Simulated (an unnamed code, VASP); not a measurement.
# Te2Mo: VASP beside the unnamed code, part 2 of 2

Wanted: the spread between two codes on one cell, functional and k mesh. The structure shown is the start of the unnamed-code relaxation below; VASP solves that cell, so the two are compared at the walk's first step.

VASP 6.6.1 and the unnamed code.

So far. Step 4 (Comparison): The forces differ by 14 meV/Å r.m.s., which is 23.7 % of the r.m.s. force of 0.061 eV/Å (both taken over all components). Where the cell holds vacuum, a pressure given here is an average over it and none of the material.

## Step 7: VASP: single point, PBEsol, start cell, pair 2

Level of this step: PBEsol, no spin polarisation; plane waves and PAW (Mo_sv, Te) (VASP).

The same cell, functional, mesh and smearing now go to VASP, with its own data sets.

Input file INCAR:

```
SYSTEM = Te2Mo
PREC = Accurate
ENCUT = 400
EDIFF = 1E-06
NELM = 120
ISMEAR = 0
SIGMA = 0.02
LREAL = .FALSE.
ALGO = Normal
GGA = PS
NBANDS = 19
LASPH = .TRUE.
LORBIT = 11
LWAVE = .FALSE.
LCHARG = .FALSE.
ISIF = 2
LDIPOL = .TRUE.
IDIPOL = 3
DIPOL = 0.5 0.5 0.323
LVHAR = .TRUE.
GGA_COMPAT = .FALSE.
EFERMI = MIDGAP
NELMDL = -8
KPAR = 2
```

Input file POSCAR:

```
Te2Mo
1.0
    3.4909760873      0.0000000000      0.0000000000
   -1.7454880436      2.9628084962      0.0000000000
    0.0000000000      0.0000000000     31.0000000000
Mo Te
1 2
Direct
    0.3327812112      0.6655624225      0.3225806452
    0.6669426156      0.3338852313      0.3809742258
    0.6669426156      0.3338852313      0.2641870645
```

Input file KPOINTS:

```
Automatic mesh
0
Gamma
9 9 1
0 0 0
```

The projector-augmented-wave data sets are Mo_sv and Te (PBE family, release 64).

Started as:

```bash
$ mpirun -np 2 vasp_std
```

Numbers of over 12 decimals in the logs are rounded to 6 here.

What it wrote:

```text
[banner, memory and clock lines left out]
running    2 mpi-ranks, on    1 nodes
[...]
[... a notice as in an earlier step ...]

 LDA part: xc-table for (Slater+PW92), standard interpolation
 POSCAR, INCAR and KPOINTS ok, starting setup
[...]
entering main loop
       N       E                     dE             d eps       ncg     rms          rms(c)
DAV:   1     0.116701017667E+03    0.11670E+03   -0.11124E+04  1350   0.810E+02
DAV:   2    -0.106589562531E+02   -0.12736E+03   -0.12500E+03  1336   0.178E+02
DAV:   3    -0.201640404576E+02   -0.95051E+01   -0.94332E+01  1365   0.437E+01
DAV:   4    -0.203550470825E+02   -0.19101E+00   -0.19066E+00  1401   0.629E+00
[...]
DAV:  25    -0.195991142764E+02   -0.15312E-05   -0.27803E-08   717   0.645E-04    0.220E-04
DAV:  26    -0.195991153737E+02   -0.10973E-05   -0.13464E-08   669   0.460E-04    0.376E-04
DAV:  27    -0.195991158239E+02   -0.45016E-06   -0.25331E-09   632   0.208E-04
   1 F= -.19599116E+02 E0= -.19599116E+02  d E =0.000000E+00
```

Parts of OUTCAR (step 7):

```text
  Total        0.3283011      1.4066989      0.3691068      0.0000000      0.0000000      0.0000000
  in kB        1.6404792      7.0290977      1.8443803      0.0000000      0.0000000      0.0000000
  external PRESSURE =       3.5046524 kB  Pullay stress =       0.0000000 kB

 POSITION                                       TOTAL-FORCE (eV/Angst)
 -----------------------------------------------------------------------------------
     -0.00000      1.97193     10.00000        -0.000000     -0.081420      0.000000
      1.74549      0.98924     11.81020         0.000000      0.040710      0.130738
      1.74549      0.98924      8.18980         0.000000      0.040710     -0.130738
 -----------------------------------------------------------------------------------
    total drift:                                0.000001     -0.000141      0.000030

  FREE ENERGIE OF THE ION-ELECTRON SYSTEM (eV)
  ---------------------------------------------------
  free  energy   TOTEN  =       -19.5991158239 eV

  energy  without entropy=      -19.5991158239  energy(sigma->0) =      -19.59911582

[... 3 further parts left out ...]
[key lines of the parts left out:]
E-fermi :  -1.2825
```

The run ends at a pressure of 0.35 GPa, with forces up to 0.14 eV/Å.

## Step 8: Comparison

What differs besides the data sets and the points named for the pairs above, as far as they apply: the data sets hold 46 valence electrons in the unnamed code (on its PAW soft_1 files) and 26 in VASP. Total energies have different zeros and are not compared.

Forces (eV/Å; atoms numbered as in POSCAR):

```tsv
atom	unnamed code x, y, z	VASP x, y, z
Mo1	0.000, -0.081, 0.000	0.000, -0.081, 0.000
Te2	0.000, 0.040, 0.098	0.000, 0.041, 0.131
Te3	0.000, 0.040, -0.098	0.000, 0.041, -0.131
```

The forces differ by 15 meV/Å r.m.s., which is 21.9 % of the r.m.s. force of 0.070 eV/Å (both taken over all components). Where the cell holds vacuum, a pressure given here is an average over it and none of the material.

## Step 9: unnamed code: relaxation, PBEsol

The two programs are compared at the cell with which this relaxation starts, whose forces are those of its first step.

The structure compared here is the start of the unnamed-code relaxation; VASP solves that cell, so the two are compared at the walk's first step.

Input file input.yaml:

```yaml
crystal:
  lattice:
    - [3.4909760873, 0.0, 0.0]
    - [-1.7454880436, 2.9930412359, 0.0]
    - [0.0, 0.0, 31.0]
  atoms:
    - { symbol: Mo, position: [0.3333333333, 0.6666666667, 0.3225806452] }
    - { symbol: Te, position: [0.6666666667, 0.3333333333, 0.3807536595] }
    - { symbol: Te, position: [0.6666666667, 0.3333333333, 0.2644076308] }
  periodic: [true, true, false]
kpoints:
  mp_grid: { grid: [9, 9, 1] }
hamiltonian:
  xc: pbesol
  pseudopotentials: { kind: paw, paw: { folder: soft_1 }, xc_functional: pbe }
scf:
  occupations: { method: gaussian, width: 0.02 }
output:
  forces: true
  stress: true
  eigenvalues: true
relax:
  adjacent_minimum: "off"
  f_tol: 0.001
  max_steps: 60
```

Started as:

```bash
$ dft run input.yaml --threads 4 --pin off --max-ram 16384MiB --backend cpu --events-out ev --progress --plain --runs-dir out
```

What it wrote:

```text
[...]
Crystal: 3 atoms, lattice volume = 323.908 Å³
Basis set: ecut = 420 eV, 6301 PW (Γ), exchange–correlation on 48×48×432 points (8 copies of the dense FFT grid, shifted against one another)
Bands: 28, of which v1, the nominal top of the filled ones, is band 23 counted from 1 (22 counted from 0)
Symmetry: 4 space group operations
[...]
--- Relaxed structure (4 steps of the walk, 3 accepted, 0 SCFs on fresh bases) ---
  F+E_penalty+E_count = -18701.48231731 eV   max|allowed force component| = 4.100e-4 eV/Å
  cell:  # Å, volume = 323.9077 Å³
    - [3.4909760873, -2.91591812765454e-11, 0.0]
    - [-1.745488043625, 2.993041, 0.0]
    - [0.0, 0.0, 31.0]
  atoms:
    - { symbol: Mo, position: [0.332781, 0.665563, 0.322581] }
    - { symbol: Te, position: [0.666943, 0.333885, 0.380974] }
    - { symbol: Te, position: [0.666943, 0.333885, 0.264187] }
[key lines of the parts left out:]
SCF converged after 5 iterations
Free energy (F): -18701.482317 eV
Fermi energy:    -4.280872 eV
P = ½ c Tr σ = 0.5744 N/m
```

The job ended after 28 s (4 threads of Arm Neoverse V1, shared host; peak memory 0.69 GiB).

## Step 10: VASP: single point, PBEsol, start cell, pair 3

The same cell, functional, mesh and smearing now go to VASP, with its own data sets.

INCAR is that of step 7.

Input file POSCAR:

```
Te2Mo
1.0
    3.4909760873      0.0000000000      0.0000000000
   -1.7454880436      2.9930412359      0.0000000000
    0.0000000000      0.0000000000     31.0000000000
Mo Te
1 2
Direct
    0.3333333627      0.6666667255      0.3225806452
    0.6666665978      0.3333331957      0.3807536452
    0.6666665978      0.3333331957      0.2644076452
```

KPOINTS is that of step 7.

Started as:

```bash
$ mpirun -np 2 vasp_std
```

What it wrote:

```text
[... set-up lines as in an earlier step ...]
 entering main loop
       N       E                     dE             d eps       ncg     rms          rms(c)
DAV:   1     0.116929350890E+03    0.11693E+03   -0.11192E+04  1350   0.815E+02
DAV:   2    -0.102742766714E+02   -0.12720E+03   -0.12457E+03  1321   0.178E+02
DAV:   3    -0.201562216876E+02   -0.98819E+01   -0.98101E+01  1371   0.440E+01
DAV:   4    -0.203655447710E+02   -0.20932E+00   -0.20866E+00  1364   0.657E+00
[...]
DAV:  25    -0.196088587882E+02   -0.12257E-05   -0.20824E-08   685   0.630E-04    0.177E-04
DAV:  26    -0.196088598777E+02   -0.10895E-05   -0.15279E-08   690   0.454E-04    0.349E-04
DAV:  27    -0.196088602566E+02   -0.37898E-06   -0.13801E-09   618   0.201E-04
   1 F= -.19608860E+02 E0= -.19608860E+02  d E =0.000000E+00
```

Hardware: 2 MPI ranks of Intel Xeon 6975P-C (Granite Rapids), shared host.

Parts of OUTCAR (step 10):

```text
  Total        0.1892768      0.7514017      0.3668444      0.0000000      0.0000000      0.0000000
  in kB        0.9362389      3.7167340      1.8145597      0.0000000      0.0000000      0.0000000
  external PRESSURE =       2.1558442 kB  Pullay stress =       0.0000000 kB

 POSITION                                       TOTAL-FORCE (eV/Angst)
 -----------------------------------------------------------------------------------
     -0.00000      1.99536     10.00000        -0.000000     -0.076214      0.000000
      1.74549      0.99768     11.80336         0.000000      0.038107      0.130422
      1.74549      0.99768      8.19664         0.000000      0.038107     -0.130422
 -----------------------------------------------------------------------------------
    total drift:                                0.000001      0.000159      0.000023

  FREE ENERGIE OF THE ION-ELECTRON SYSTEM (eV)
  ---------------------------------------------------
  free  energy   TOTEN  =       -19.6088602566 eV

  energy  without entropy=      -19.6088602566  energy(sigma->0) =      -19.60886026

[... 1 part as in an earlier step ...]

[... 2 further parts left out ...]
[key lines of the parts left out:]
E-fermi :  -1.3543
```

The run ends at a pressure of 0.22 GPa, with forces up to 0.14 eV/Å.

## Step 11: Side by side

What differs besides the data sets and the points named for the pairs above, as far as they apply: the data sets hold 46 valence electrons in the unnamed code (on its PAW soft_1 files) and 26 in VASP. Total energies have different zeros and are not compared.

Forces (eV/Å; atoms numbered as in POSCAR):

```tsv
atom	unnamed code x, y, z	VASP x, y, z
Mo1	0.000, -0.076, 0.000	0.000, -0.076, 0.000
Te2	0.000, 0.038, 0.098	0.000, 0.038, 0.130
Te3	0.000, 0.038, -0.098	0.000, 0.038, -0.130
```

The forces differ by 15 meV/Å r.m.s., which is 22.3 % of the r.m.s. force of 0.069 eV/Å (both taken over all components). Where the cell holds vacuum, a pressure given here is an average over it and none of the material.

## Step 12: What came out

```json
{"r.m.s. force difference (single point, PBEsol, start cell, pair 1)": "14 meV/Å", "r.m.s. force difference (single point, PBEsol, start cell, pair 2)": "15 meV/Å", "r.m.s. force difference (single point, PBEsol, start cell, pair 3)": "15 meV/Å"}
```

The r.m.s. force difference is 15 meV/Å (single point, PBEsol, start cell, pair 2), beyond the 12 meV/Å picked in this series as the mark of a large difference. The data sets hold unlike numbers of valence electrons (46 in the unnamed code and 26 in VASP), so part of the differences may come from the potentials. Single point, PBEsol, start cell, pair 1, VASP with the data sets Mo and Te_sv_GW and a cutoff of 520 eV: r.m.s. force difference goes from 14 to 23 meV/Å. What causes the difference of the single point, PBEsol, start cell, pair 2 pair stays open here. What causes the difference of the single point, PBEsol, start cell, pair 3 pair stays open here. 13 further pairs of this series are not shown here. How closely two codes agree says nothing of how well the functional describes the real material.

[Lines on the potential files, build, host, timing and source positions are cut from VASP's logs without a mark.]

[Logs are printed without paths, hosts, clocks, repeated set-up lines and the standing remarks that a program may print on its own settings, such as how far it seeks lower states.]

[Hosts, paths, dates, database ids (printed as entryN), source tags and the programs' standing remarks are cut or masked in the printed files.]

[VASP runs that did not converge can be left out without a line of their own.]
